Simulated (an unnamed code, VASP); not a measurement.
# Cross-check of Pt16S (S/Pt(111)) between VASP and the unnamed code, part 2 of 2

Aim: how closely do two programs agree when they are given the same cell, functional and k mesh? Of the first pair: The structure shown is the start of the unnamed-code relaxation below; VASP solves that cell, so the two are compared at the walk's first step.

VASP 6.6.1 and the unnamed code.

So far: Set-up; the unnamed code: relaxation, PBE.

## Step 3: VASP: single point, PBE, start cell, pair 1

Level of this step: PBE; plane waves and PAW (Pt, S) (VASP).

The same cell, functional, mesh and smearing now go to VASP, with its own data sets.

Lines of VASP's logs that name or quote its potential files are left out.

INCAR

```
SYSTEM = Pt16S
PREC = Accurate
ENCUT = 400
EDIFF = 1E-06
NELM = 120
ISMEAR = -1
SIGMA = 0.1
LREAL = .FALSE.
ALGO = Normal
GGA = PE
NBANDS = 102
LASPH = .TRUE.
LORBIT = 11
LWAVE = .FALSE.
LCHARG = .FALSE.
ISIF = 2
LDIPOL = .TRUE.
IDIPOL = 3
DIPOL = 0.5 0.5 0.475
LVHAR = .TRUE.
GGA_COMPAT = .FALSE.
NELMDL = -8
KPAR = 4
```

POSCAR

```
Pt16S
1.0
    5.5437171645      0.0000000001      0.0000000000
    2.7718585822      4.8009998959      0.0000000000
    0.0000000000      0.0000000000     26.8030568336
Pt S
16 1
Direct
    0.9999998966      0.0000000587      0.3357825958
    0.1666665776      0.1666667397      0.4202212110
    0.3333332599      0.3333334220      0.5062845288
    0.9999998966      0.0000000587      0.5934208586
    0.9999998966      0.5000001018      0.3357825958
    0.1666666090      0.6666667240      0.4202212110
    0.3333332600      0.8333333750      0.5062845288
    0.9999998966      0.5000001018      0.5934208586
    0.4999999397      0.0000000587      0.3357825958
    0.6666665619      0.1666667711      0.4202212110
    0.8333332129      0.3333334220      0.5062845288
    0.4999999397      0.0000000587      0.5934208586
    0.4999999109      0.5000000730      0.3357825958
    0.6666665619      0.6666667240      0.4202212110
    0.8333332443      0.8333334064      0.5062845288
    0.4999999109      0.5000000730      0.5934208586
    0.1666665776      0.1666667397      0.6642174104
```

KPOINTS

```
Automatic mesh
0
Gamma
6 6 1
0 0 0
```

Potentials, in the order of the species: Pt and S (PBE family, release 64).

Command:

```console
$ mpirun -np 4 vasp_std
```

Numbers of over 12 decimals in the logs are rounded to 6 here.

What it wrote:

```text
[banner, memory and clock lines left out]
running    4 mpi-ranks, on    1 nodes
 distrk:  each k-point on    1 cores,    4 groups
 distr:  one band on    1 cores,    1 groups

 POSCAR found type information on POSCAR PtS
 POSCAR found :  2 types and      17 ions
|                                                                             |
|               ----> ADVICE to this user running VASP <----                  |
|                                                                             |
|     You have a (more or less) 'large supercell' and for larger cells it     |
|     might be more efficient to use real-space projection operators.         |
|     Therefore, try LREAL= Auto in the INCAR file.                           |
|     Mind: For very accurate calculation, you might also keep the            |
|     reciprocal projection scheme (i.e. LREAL=.FALSE.).                      |
|                                                                             |

 LDA part: xc-table for (Slater+PW92), standard interpolation
 POSCAR, INCAR and KPOINTS ok, starting setup
 FFT: planning ... GRIDC
 FFT: planning ... GRID_SOFT
 FFT: planning ... GRID
 WAVECAR not read
 entering main loop
       N       E                     dE             d eps       ncg     rms          rms(c)
DAV:   1     0.103952781091E+04    0.10395E+04   -0.63960E+04  1428   0.113E+03
DAV:   2    -0.253886044248E+02   -0.10649E+04   -0.98254E+03  1712   0.259E+02
DAV:   3    -0.102333257991E+03   -0.76945E+02   -0.70767E+02  1704   0.651E+01
DAV:   4    -0.105053627200E+03   -0.27204E+01   -0.26576E+01  1738   0.122E+01
DAV:   5    -0.105144945752E+03   -0.91319E-01   -0.91213E-01  1798   0.228E+00
DAV:   6    -0.105148083572E+03   -0.31378E-02   -0.31372E-02  1866   0.400E-01
DAV:   7    -0.105148186647E+03   -0.10307E-03   -0.10305E-03  1804   0.710E-02
DAV:   8    -0.105148191309E+03   -0.46629E-05   -0.46627E-05  1810   0.139E-02    0.449E+01
DAV:   9    -0.102300558648E+03    0.28476E+01   -0.22505E+01  1618   0.211E+01    0.345E+01
DAV:  10    -0.197325395009E+03   -0.95025E+02   -0.23425E+02  2220   0.999E+01    0.803E+01
DAV:  11    -0.129279777066E+03    0.68046E+02   -0.27024E+02  2078   0.508E+01    0.468E+01
DAV:  12    -0.116622484994E+03    0.12657E+02   -0.62411E+01  1692   0.403E+01    0.327E+01
DAV:  13    -0.109505334591E+03    0.71172E+01   -0.39665E+01  1618   0.256E+01    0.269E+01
DAV:  14    -0.994697330727E+02    0.10036E+02   -0.40570E+01  1584   0.162E+01    0.612E+00
[...]
DAV:  38    -0.986449240920E+02   -0.13356E-04   -0.12285E-06  1106   0.295E-03    0.632E-03
DAV:  39    -0.986449422926E+02   -0.18201E-04   -0.14261E-06  1150   0.325E-03    0.574E-03
DAV:  40    -0.986449518238E+02   -0.95312E-05   -0.75062E-07  1000   0.287E-03    0.207E-03
DAV:  41    -0.986449565884E+02   -0.47646E-05   -0.51872E-07   964   0.219E-03    0.170E-03
DAV:  42    -0.986449577586E+02   -0.11701E-05   -0.10896E-07   880   0.838E-04    0.122E-03
DAV:  43    -0.986449591188E+02   -0.13602E-05   -0.85845E-08   914   0.701E-04    0.105E-03
DAV:  44    -0.986449603151E+02   -0.11963E-05   -0.77878E-08   948   0.415E-04    0.957E-04
DAV:  45    -0.986449604976E+02   -0.18249E-06   -0.35725E-08   848   0.395E-04
   1 F= -.98644960E+02 E0= -.98187859E+02  d E =-.914202E+00
```

Parts of OUTCAR (step 3):

```text
ion  position               nearest neighbor table
   1  1.000  0.000  0.336-   9 2.77   5 2.77  10 2.77   6 2.77  13 2.77  13 2.77   2 2.77   9 2.77
                             5 2.77
   2  0.167  0.167  0.420-  14 2.77  14 2.77  10 2.77  10 2.77   6 2.77   6 2.77   1 2.77   9 2.77
                             5 2.77   3 2.81  11 2.81   7 2.81
   3  0.333  0.333  0.506-  11 2.77   7 2.77  15 2.77  15 2.77   7 2.77  11 2.77  10 2.81   6 2.81
                             2 2.81  16 2.83   8 2.83  12 2.83
   4  1.000  0.000  0.593-  17 2.48  12 2.77   8 2.77  16 2.77  16 2.77  12 2.77   8 2.77  15 2.83
                            11 2.83   7 2.83
   5  1.000  0.500  0.336-   9 2.77   1 2.77   6 2.77  14 2.77  13 2.77  13 2.77   2 2.77   9 2.77
                             1 2.77
   6  0.167  0.667  0.420-  10 2.77  14 2.77  13 2.77   5 2.77   1 2.77   2 2.77   2 2.77  10 2.77
                            14 2.77   3 2.81   7 2.81  15 2.81
   7  0.333  0.833  0.506-  11 2.77   3 2.77  15 2.77  15 2.77   3 2.77  11 2.77  14 2.81   6 2.81
                             2 2.81  16 2.83   4 2.83  12 2.83
   8  1.000  0.500  0.593-  17 2.48  12 2.77   4 2.77  16 2.77  16 2.77  12 2.77   4 2.77  15 2.83
                             3 2.83  11 2.83
   9  0.500  0.000  0.336-   5 2.77   1 2.77  10 2.77  14 2.77  13 2.77  13 2.77   2 2.77   5 2.77
                             1 2.77
  10  0.667  0.167  0.420-   6 2.77  14 2.77  13 2.77   9 2.77   1 2.77   2 2.77   2 2.77   6 2.77
                            14 2.77  11 2.81   3 2.81  15 2.81
  11  0.833  0.333  0.506-   7 2.77   3 2.77  15 2.77  15 2.77   3 2.77   7 2.77  10 2.81  14 2.81
                             2 2.81  16 2.83   4 2.83   8 2.83
  12  0.500  0.000  0.593-  17 2.48   8 2.77   4 2.77  16 2.77  16 2.77   8 2.77   4 2.77  15 2.83
                             3 2.83   7 2.83
  13  0.500  0.500  0.336-   6 2.77  10 2.77  14 2.77   5 2.77   9 2.77   1 2.77   1 2.77   5 2.77
                             9 2.77
  14  0.667  0.667  0.420-   6 2.77  10 2.77  13 2.77   5 2.77   9 2.77   2 2.77   2 2.77   6 2.77
                            10 2.77   7 2.81  11 2.81  15 2.81
  15  0.833  0.833  0.506-  11 2.77   3 2.77   3 2.77   7 2.77   7 2.77  11 2.77   6 2.81  10 2.81
                            14 2.81  12 2.83   8 2.83   4 2.83
  16  0.500  0.500  0.593-   8 2.77  12 2.77   4 2.77   4 2.77   8 2.77  12 2.77  11 2.83   7 2.83
                             3 2.83
  17  0.167  0.167  0.664-   4 2.48  12 2.48   8 2.48

  LATTYP: Found a hexagonal cell.
 ALAT       =     5.5437171645
 C/A-ratio  =     4.8348528682

 Subroutine GETGRP returns: Found  6 space group operations
 (whereof  2 operations were pure point group operations)

The static configuration has the point symmetry C_1h.
 The point group associated with its full space group is C_3v.

 Found      7 irreducible k-points:

   k-points           NKPTS =      7   k-points in BZ     NKDIM =      7   number of bands    NBANDS=    102

   dimension x,y,z NGX =    36 NGY =   36 NGZ =  180
   dimension x,y,z NGXF=    72 NGYF=   72 NGZF=  360

   ENCUT  =  400.0 eV  29.40 Ry    5.42 a.u.   9.04  9.04 43.71*2*pi/ulx,y,z

   NELECT =     166.0000    total number of electrons

 k-points in reciprocal lattice and weights: Automatic mesh
   0.00000000  0.00000000  0.00000000       0.028
   0.16666667  0.00000000  0.00000000       0.167
   0.33333333 -0.00000000  0.00000000       0.167
   0.50000000 -0.00000000  0.00000000       0.083
   0.33333333  0.16666667  0.00000000       0.167
   0.50000000  0.16666667  0.00000000       0.333
  -0.33333333  0.33333333  0.00000000       0.056

 dipolmoment           0.000000      0.000000     -0.062873 electrons x Angstroem

 average (electrostatic) potential at core
       1 -73.2722       2 -73.7114       3 -73.6461       4 -73.7109       5 -73.2722
       6 -73.6795       7 -73.6461       8 -73.7109       9 -73.2722      10 -73.6795
      11 -73.6461      12 -73.7109      13 -73.2186      14 -73.6795      15 -73.7672
      16 -73.0789      17 -91.9127

 E-fermi :   0.4234

 k-point     1 :       0.0000    0.0000    0.0000
  band No.  band energies     occupation
    ...
     71       0.2030      1.80107
     72       0.3131      1.50137
     73       0.3131      1.50137
     74       0.3434      1.37971
     75       0.3434      1.37971
     76       0.5756      0.35832
     77       0.5756      0.35832
     78       0.5806      0.34386
     79       0.6474      0.19239
     80       0.6610      0.16995
    ...

 k-point     2 :       0.1667    0.0000    0.0000
  band No.  band energies     occupation
    ...
     78       0.3456      1.37043
     79       0.3466      1.36603
     80       0.3912      1.15928
     81       0.4787      0.73030
     82       0.4941      0.66051
     83       0.5357      0.49080
     84       0.5881      0.32295
     85       0.6238      0.23755
     86       0.7283      0.09047
     87       0.8001      0.04518
    ...

 k-point     3 :       0.3333   -0.0000    0.0000
  band No.  band energies     occupation
    ...
     81       0.2201      1.76844
     82       0.3130      1.50200
     83       0.3661      1.27885
     84       0.4378      0.92794
     85       0.4427      0.90342
     86       0.6225      0.24023
     87       0.6920      0.12763
     88       0.7736      0.05851
     89       1.0699      0.00311
     90       1.8456      0.00000
    ...

  Total       -4.4633952     -4.4633952     -0.2592878     -0.0000000      0.0000000     -0.0000000
  in kB      -10.0244103    -10.0244103     -0.5823387     -0.0000000      0.0000000     -0.0000000
  external PRESSURE =      -6.8770531 kB  Pullay stress =       0.0000000 kB

  energy-cutoff  :      400.00
  volume of cell :      713.37
      direct lattice vectors                 reciprocal lattice vectors
     5.543717165  0.000000000  0.000000000     0.180384383 -0.104144972  0.000000000
     2.771858582  4.800999896  0.000000000    -0.000000000  0.208289944  0.000000000
     0.000000000  0.000000000 26.803056834     0.000000000  0.000000000  0.037309177

 POSITION                                       TOTAL-FORCE (eV/Angst)
 -----------------------------------------------------------------------------------
      5.54372      0.00000      9.00000         0.013303      0.007681     -0.458525
      1.38593      0.80017     11.26321         0.000000      0.000000      0.493533
      2.77186      1.60033     13.56997         0.084695      0.048899     -0.169211
      5.54372      0.00000     15.90549        -0.222954     -0.128723      0.951080
      6.92965      2.40050      9.00000         0.000000     -0.015361     -0.458525
      2.77186      3.20067     11.26321         0.048703     -0.028119      0.411047
      4.15779      4.00083     13.56997         0.000000     -0.097797     -0.169211
      6.92965      2.40050     15.90549        -0.000000      0.257446      0.951080
      2.77186      0.00000      9.00000        -0.013303      0.007681     -0.458525
      4.15779      0.80017     11.26321        -0.000000      0.056238      0.411047
      5.54372      1.60033     13.56997        -0.084695      0.048899     -0.169211
      2.77186      0.00000     15.90549         0.222954     -0.128723      0.951080
      4.15779      2.40050      9.00000         0.000000      0.000000     -0.630803
      5.54372      3.20067     11.26321        -0.048703     -0.028119      0.411047
      6.92965      4.00083     13.56997         0.000000      0.000000      0.842266
      4.15779      2.40050     15.90549         0.000000      0.000000     -0.223126
      1.38593      0.80017     17.80306         0.000000      0.000000     -2.685041
 -----------------------------------------------------------------------------------
    total drift:                                0.000020     -0.002004     -0.001092

  FREE ENERGIE OF THE ION-ELECTRON SYSTEM (eV)
  ---------------------------------------------------
  free  energy   TOTEN  =       -98.6449604976 eV

  energy  without entropy=      -97.7307582396  energy(sigma->0) =      -98.18785937

 vacuum level on the upper side and lower side of the slab         5.691         6.119

 total charge
# of ion       s       p       d       tot
------------------------------------------
    1        0.639   0.475   8.010   9.123
    2        0.626   0.593   8.030   9.250
    3        0.622   0.576   8.032   9.229
    4        0.626   0.549   7.989   9.164
    5        0.639   0.475   8.010   9.123
    6        0.625   0.592   8.038   9.256
    7        0.622   0.576   8.032   9.229
    8        0.626   0.549   7.989   9.164
    9        0.639   0.475   8.010   9.123
   10        0.625   0.592   8.038   9.256
   11        0.622   0.576   8.032   9.229
   12        0.626   0.549   7.989   9.164
   13        0.641   0.473   8.014   9.129
   14        0.625   0.592   8.038   9.256
   15        0.635   0.592   8.015   9.243
   16        0.611   0.443   8.067   9.121
   17        1.372   2.165   0.000   3.537
--------------------------------------------------
tot         11.420  10.842 128.334 150.596

[... 3 further parts left out ...]
```

## Step 4: Side by side

Known differences besides the potentials themselves: the data sets hold 294 valence electrons in the unnamed code (on its default PAW (the set named soft_2) files) and 166 in VASP; the cutoff is 420 eV in the unnamed code and 400 eV in VASP. Total energies have different zeros and are not compared.

Forces on 8 of the 17 atoms, those with the largest forces and the largest differences (eV/Å; atoms numbered as in POSCAR):

```tsv
atom	unnamed code x, y, z	VASP x, y, z
Pt2	0.000, 0.000, 0.496	0.000, 0.000, 0.494
Pt4	-0.230, -0.133, 0.960	-0.223, -0.129, 0.951
Pt8	0.000, 0.266, 0.960	0.000, 0.257, 0.951
Pt9	-0.013, 0.007, -0.480	-0.013, 0.008, -0.459
Pt12	0.230, -0.133, 0.960	0.223, -0.129, 0.951
Pt13	0.000, 0.000, -0.655	0.000, 0.000, -0.631
Pt15	0.000, 0.000, 0.846	0.000, 0.000, 0.842
S17	0.000, 0.000, -2.657	0.000, 0.000, -2.685
```

The forces differ by 8.6 meV/Å r.m.s., which is 1.7 % of the r.m.s. force of 0.501 eV/Å (both taken over all components). Where the cell holds vacuum, a pressure given here is an average over it and none of the material.

## Step 5: unnamed code: relaxation, PBE

This run makes the geometry at which the two programs are then compared.

The structure compared here is the end of the unnamed-code relaxation.

This is the run of step 2 again, met here at its other cell.

## Step 6: VASP: single point, PBE, relaxed atoms in a fixed cell, pair 2

The same cell, functional, mesh and smearing now go to VASP, with its own data sets.

INCAR is that of step 3.

POSCAR

```
Pt16S
1.0
    5.5437171645      0.0000000001      0.0000000000
    2.7718585822      4.8009998959      0.0000000000
    0.0000000000      0.0000000000     26.8030568336
Pt S
16 1
Direct
    0.0000000000      0.0000000000      0.3357825958
    0.1666666667      0.1666666667      0.4202212130
    0.3328042314      0.3328042314      0.5061361671
    0.9946281948      0.9946281948      0.5969878492
    0.0000000000      0.5000000000      0.3357825958
    0.1666666667      0.6666666667      0.4202212130
    0.3328042314      0.8343915374      0.5061361671
    0.9946281948      0.5107436106      0.5969878492
    0.5000000000      0.0000000000      0.3357825958
    0.6666666667      0.1666666667      0.4202212130
    0.8343915374      0.3328042314      0.5061361671
    0.5107436106      0.9946281948      0.5969878492
    0.5000000000      0.5000000000      0.3357825958
    0.6666666667      0.6666666667      0.4202212130
    0.8333333334      0.8333333334      0.5104842225
    0.5000000000      0.5000000000      0.5910853438
    0.1666666667      0.1666666667      0.6551798007
```

KPOINTS is that of step 3.

Command:

```console
$ mpirun -np 4 vasp_std
```

What it wrote:

```text
[banner, memory and clock lines left out]
running    4 mpi-ranks, on    1 nodes
[...]
[... a notice as in an earlier step ...]

 LDA part: xc-table for (Slater+PW92), standard interpolation
 POSCAR, INCAR and KPOINTS ok, starting setup
[...]
entering main loop
       N       E                     dE             d eps       ncg     rms          rms(c)
DAV:   1     0.104506539054E+04    0.10451E+04   -0.64005E+04  1428   0.113E+03
DAV:   2    -0.246820386303E+02   -0.10697E+04   -0.98726E+03  1712   0.260E+02
DAV:   3    -0.102682066881E+03   -0.78000E+02   -0.71720E+02  1704   0.658E+01
DAV:   4    -0.105497100478E+03   -0.28150E+01   -0.27619E+01  1746   0.124E+01
[...]
DAV:  43    -0.992487299607E+02   -0.18956E-05   -0.13865E-07   924   0.624E-04    0.150E-03
DAV:  44    -0.992487315941E+02   -0.16335E-05   -0.69677E-08   920   0.617E-04    0.133E-03
DAV:  45    -0.992487319177E+02   -0.32353E-06   -0.33218E-08   840   0.475E-04
   1 F= -.99248732E+02 E0= -.98835942E+02  d E =-.825580E+00
```

OUTCAR, selected parts (step 6):

```text
  Total       -2.3230701     -2.3230701      3.9471458     -0.0000000     -0.0000000      0.0000000
  in kB       -5.2174202     -5.2174202      8.8649576     -0.0000000     -0.0000000      0.0000000
  external PRESSURE =      -0.5232942 kB  Pullay stress =       0.0000000 kB

 POSITION                                       TOTAL-FORCE (eV/Angst)
 -----------------------------------------------------------------------------------
      0.00000      0.00000      9.00000         0.003745      0.002162     -0.436146
      1.38593      0.80017     11.26321        -0.000000      0.000000      0.523718
      2.76746      1.59779     13.56600         0.001956      0.001129     -0.005063
      8.27091      4.77521     16.00110        -0.007943     -0.004586     -0.012806
      1.38593      2.40050      9.00000         0.000000     -0.004325     -0.436146
      2.77186      3.20067     11.26321        -0.075221      0.043429      0.510895
      4.15779      4.00591     13.56600         0.000000     -0.002259     -0.005063
      6.92965      2.45208     16.00110        -0.000000      0.009172     -0.012806
      2.77186      0.00000      9.00000        -0.003745      0.002162     -0.436146
      4.15779      0.80017     11.26321         0.000000     -0.086858      0.510895
      5.54812      1.59779     13.56600        -0.001956      0.001129     -0.005063
      5.58839      4.77521     16.00110         0.007943     -0.004586     -0.012806
      4.15779      2.40050      9.00000        -0.000000      0.000000     -0.677523
      5.54372      3.20067     11.26321         0.075221      0.043429      0.510895
[...]
-----------------------------------------------------------------------------------
    total drift:                                0.000000      0.000000     -0.000677

  FREE ENERGIE OF THE ION-ELECTRON SYSTEM (eV)
  ---------------------------------------------------
  free  energy   TOTEN  =       -99.2487319177 eV

  energy  without entropy=      -98.4231517017  energy(sigma->0) =      -98.83594181

[... 2 parts as in an earlier step ...]

[... 1 further part left out ...]
[key lines of the parts left out:]
E-fermi :   0.5211
```

## Step 7: Differences

What differs besides the data sets and the points named for the pairs above, as far as they apply: the data sets hold 294 valence electrons in the unnamed code (on its default PAW (the set named soft_2) files) and 166 in VASP. Total energies have different zeros and are not compared.

The two programs side by side:

```tsv
quantity	unnamed code	VASP	difference
work function, lower of the two faces (eV)	5.02	5.02	+0.01
work function, higher of the two faces (eV)	5.68	5.69	0.00
```

Forces on 7 of the 17 atoms, those with the largest forces and the largest differences (eV/Å; atoms numbered as in POSCAR):

```tsv
atom	unnamed code x, y, z	VASP x, y, z
Pt2	0.000, 0.000, 0.526	0.000, 0.000, 0.524
Pt5	0.000, -0.004, -0.458	0.000, -0.004, -0.436
Pt6	-0.075, 0.043, 0.517	-0.075, 0.043, 0.511
Pt9	-0.003, 0.002, -0.458	-0.004, 0.002, -0.436
Pt10	0.000, -0.087, 0.517	0.000, -0.087, 0.511
Pt13	0.000, 0.000, -0.701	0.000, 0.000, -0.678
Pt14	0.075, 0.043, 0.517	0.075, 0.043, 0.511
```

The forces differ by 8.8 meV/Å r.m.s., which is 4.3 % of the r.m.s. force of 0.203 eV/Å (both taken over all components). Where the cell holds vacuum, a pressure given here is an average over it and none of the material.

## Step 8: Outcome

```
r.m.s. force difference (single point, PBE, start cell, pair 1)                    : 1.7 % of the r.m.s. force
r.m.s. force difference (single point, PBE, relaxed atoms in a fixed cell, pair 2) : 4.3 % of the r.m.s. force
```

In words: The r.m.s. force difference is 4.3 % of the r.m.s. force (single point, PBE, relaxed atoms in a fixed cell, pair 2), beyond the 3 % picked in this series as the mark of a large difference. The data sets hold unlike numbers of valence electrons (294 in the unnamed code and 166 in VASP), so part of the differences may come from the potentials. Such differences can come from data sets, numerical settings and the points named under the comparisons, not from the functional's error against experiment.

[Lines on the potential files, build, host, timing and source positions are cut from VASP's logs without a mark.]

[Logs are printed without paths, hosts, clocks, repeated set-up lines and the standing remarks that a program may print on its own settings, such as how far it seeks lower states.]

[Hosts, paths, dates, database ids (printed as entryN), source tags and the programs' standing remarks are cut or masked in the printed files.]

[VASP runs that did not converge can be left out without a line of their own.]
